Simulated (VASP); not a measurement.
Energy against volume of ZrN (rock salt). Calculation: vdW-DF2, VASP's PBE PAW potentials (set 64) (plane waves; VASP). Run with 520 eV cut-off, 13×13×13 Γ-centred mesh, first-order Methfessel-Paxton smearing of 0.10 eV, potentials Zr_sv N.

```json
[
 {"V (Å³/atom)": "12.471", "E (eV/atom)": "-7.63687"},
 {"V (Å³/atom)": "12.857", "E (eV/atom)": "-7.64544"},
 {"V (Å³/atom)": "13.242", "E (eV/atom)": "-7.63814"},
 {"V (Å³/atom)": "13.628", "E (eV/atom)": "-7.61730"}
]
```

Task: Fit these four points and predict the energy of the run at 12.085 Å³/atom.

Result: A cubic in V^(−2/3), the third-order Birch-Murnaghan form, passes through the four points with V0 = 12.86 Å³/atom and B0 = 219 GPa, and gives -7.6096 eV/atom there. The run gave -7.6097 eV/atom, -0.1 meV/atom from the fit; all five points give B0 = 219 GPa.

The compound is ZrN in the rock salt structure. It was relaxed first, which changed the volume by +7 %.
